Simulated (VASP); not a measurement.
Calculation: PBE GGA, VASP's PBE PAW potentials (set 64) (plane waves; VASP).

Input for VASP

### POSCAR
```
KBr
1.0
  0.0000000000   3.3660000000   3.3660000000
  3.3660000000   0.0000000000   3.3660000000
  3.3660000000   3.3660000000   0.0000000000
K Br
1 1
Cartesian
  0.0000000000   0.0000000000   0.0000000000
  3.3660000000   3.3660000000   3.3660000000
```

KPOINTS:
```
Automatic mesh
0
Gamma
5 5 5
0 0 0
```

### INCAR
```
SYSTEM = KBr
PREC = Accurate; ENCUT = 400; LREAL = .False.
LASPH = .True.
EDIFF = 1E-6; NELM = 100; ALGO = Normal
LMAXMIX = 4
ISMEAR = 0; SIGMA = 0.05
GGA = PE
ISPIN = 2; MAGMOM = 2*1.0
ISIF = 2
LWAVE = .False.; LCHARG = .False.
```

POTCAR, in this order: K_sv Br (PBE.64 set). Program: vasp_std.

The resulting files:

OUTCAR:
```
 ion  position               nearest neighbor table
   1  0.000  0.000  0.000-
   2  0.500  0.500  0.500-
  LATTYP: Found a face centered cubic cell.
 ALAT       =     6.7320000000
 Subroutine PRICEL returns:
 Original cell was already a primitive cell.
 Subroutine GETGRP returns: Found 48 space group operations
The static configuration has the point symmetry O_h .
The dynamic configuration has the point symmetry O_h .
The overall configuration has the point symmetry O_h .
 Subroutine INISYM returns: Found 48 space group operations
 Subroutine IBZKPT returns following result:
 Found     10 irreducible k-points:

 Following reciprocal coordinates:
            Coordinates               Weight
  0.000000  0.000000  0.000000      1.000000
  0.200000  0.000000  0.000000      8.000000
  0.400000  0.000000  0.000000      8.000000
  0.200000  0.200000  0.000000      6.000000
  0.400000  0.200000  0.000000     24.000000
 -0.400000  0.200000  0.000000     24.000000
 -0.200000  0.200000  0.000000     12.000000
  0.400000  0.400000  0.000000      6.000000
 -0.400000  0.400000  0.000000     12.000000
 -0.400000  0.400000  0.200000     24.000000
   k-points           NKPTS =     10   k-points in BZ     NKDIM =     10   number of bands    NBANDS=     13
   number of dos      NEDOS =    301   number of ions     NIONS =      2
   total plane-waves  NPLWV =  32768
   dimension x,y,z NGX =    32 NGY =   32 NGZ =   32
   dimension x,y,z NGXF=    64 NGYF=   64 NGZF=   64
   ions per type =               1   1
   PREC   = accura    normal or accurate (medium, high low for compatibility)
   ISTART =      0    job   : 0-new  1-cont  2-samecut
   ICHARG =      2    charge: 1-file 2-atom 10-const
   ISPIN  =      2    spin polarized calculation?
   LNONCOLLINEAR =      F non collinear calculations
   LSORBIT =      F    spin-orbit coupling
   INIWAV =      1    electr: 0-lowe 1-rand  2-diag
   ENCUT  =  400.0 eV  29.40 Ry    5.42 a.u.   7.76  7.76  7.76*2*pi/ulx,y,z
   NELM   =    100;   NELMIN=  2; NELMDL= -5     # of ELM steps
   EDIFF  = 0.1E-05   stopping-criterion for ELM
   LREAL  =      F    real-space projection
   NLSPLINE    = F    spline interpolate recip. space projectors
   LMAXMIX     =    4 max onsite mixed and CHGCAR
   VOSKOWN=      0    Vosko Wilk Nusair interpolation
   EDIFFG = 0.1E-04   stopping-criterion for IOM
   NSW    =      0    number of steps for IOM
   NBLOCK =      1;   KBLOCK =      1    inner block; outer block
   IBRION =     -1    ionic relax: 0-MD 1-quasi-New 2-CG
   NFREE  =      0    steps in history (QN), initial steepest desc. (CG)
   ISIF   =      2    stress and relaxation
   ISYM   =      2    0-nonsym 1-usesym 2-fastsym
   TEIN   =    0.0    initial temperature
   TEBEG  =    0.0;   TEEND  =   0.0 temperature during run
   SMASS  =  -3.00    Nose mass-parameter (am)
   PSTRESS=    0.0 pullay stress
   NELECT =      16.0000    total number of electrons
   EFERMI =   0.00;   METHOD = LEGACY
   ISMEAR =     0;   SIGMA  =   0.05  broadening in eV -4-tet -1-fermi 0-gaus
   IALGO  =     38    algorithm
   LDIAG  =      T    sub-space diagonalisation (order eigenvalues)
   IMIX   =      4    mixing-type and parameters
     AMIX     =   0.40;   BMIX     =  1.00
     AMIX_MAG =   1.60;   BMIX_MAG =  1.00
     AMIN     =   0.10
   GGA     = PE    functional components
   VOSKOWN =     0    Vosko Wilk Nusair interpolation
   LHFCALC =     F    Hartree Fock is set to
   LHFONE  =     F    Hartree Fock one center treatment
   AEXX    =    0.0000 exact exchange contribution
   IVDW    =     0    specifies the selected vdW correction
   LEPSILON=     F    determine dielectric tensor
   LRPA    =     F    only Hartree local field effects (RPA)
...
```

File OSZICAR:
```
       N       E                     dE             d eps       ncg     rms          rms(c)
DAV:   1     0.872185079871E+02    0.87219E+02   -0.59937E+03   520   0.872E+02
DAV:   2    -0.582219112001E+00   -0.87801E+02   -0.82685E+02   685   0.224E+02
DAV:   3    -0.581877374440E+01   -0.52366E+01   -0.52154E+01   685   0.505E+01
DAV:   4    -0.600403498245E+01   -0.18526E+00   -0.18516E+00   876   0.873E+00
DAV:   5    -0.600522690471E+01   -0.11919E-02   -0.11919E-02   690   0.807E-01    0.590E+00
DAV:   6    -0.619159892467E+01   -0.18637E+00   -0.45738E-01   625   0.435E+00    0.258E+00
DAV:   7    -0.620537249210E+01   -0.13774E-01   -0.12428E-01   560   0.246E+00    0.167E+00
DAV:   8    -0.621523332251E+01   -0.98608E-02   -0.27687E-02   722   0.112E+00    0.962E-01
DAV:   9    -0.622008655922E+01   -0.48532E-02   -0.55731E-03   733   0.509E-01    0.299E-01
DAV:  10    -0.622245151211E+01   -0.23650E-02   -0.21386E-03   585   0.373E-01    0.947E-02
DAV:  11    -0.622281445191E+01   -0.36294E-03   -0.20375E-04   680   0.126E-01    0.609E-02
DAV:  12    -0.622297080356E+01   -0.15635E-03   -0.89051E-05   575   0.662E-02    0.326E-02
DAV:  13    -0.622301875564E+01   -0.47952E-04   -0.49539E-05   605   0.452E-02    0.372E-03
DAV:  14    -0.622302024705E+01   -0.14914E-05   -0.16671E-06   651   0.112E-02    0.178E-03
DAV:  15    -0.622302134151E+01   -0.10945E-05   -0.12946E-06   564   0.820E-03    0.107E-03
DAV:  16    -0.622302140159E+01   -0.60083E-07   -0.94813E-08   425   0.278E-03
   1 F= -.62230214E+01 E0= -.62230214E+01  d E =-.918357E-16  mag=     0.0000
```

OUTCAR:
```
------------------------ aborting loop because EDIFF is reached ----------------------------------------
  FORCE on cell =-STRESS in cart. coord.  units (eV):
  Direction    XX          YY          ZZ          XY          YZ          ZX
  --------------------------------------------------------------------------------------
  Total       -0.0691381     -0.0691381     -0.0691381      0.0000000      0.0000000      0.0000000
  in kB       -1.4522983     -1.4522983     -1.4522983      0.0000000      0.0000000      0.0000000
  external PRESSURE =      -1.4522983 kB  Pullay stress =       0.0000000 kB
  volume of cell :       76.27
      direct lattice vectors                 reciprocal lattice vectors
     0.000000000  3.366000000  3.366000000    -0.148544266  0.148544266  0.148544266
     3.366000000  0.000000000  3.366000000     0.148544266 -0.148544266  0.148544266
     3.366000000  3.366000000  0.000000000     0.148544266  0.148544266 -0.148544266
  FREE ENERGIE OF THE ION-ELECTRON SYSTEM (eV)
  ---------------------------------------------------
  free  energy   TOTEN  =        -6.2230214016 eV

  energy  without entropy=       -6.2230214016  energy(sigma->0) =       -6.22302140
```
(Selected blocks of OUTCAR.)

The moments were started parallel, and other spin orders were not tried in this run.

The compound is KBr in the rock salt structure. The cell was not relaxed at this level.
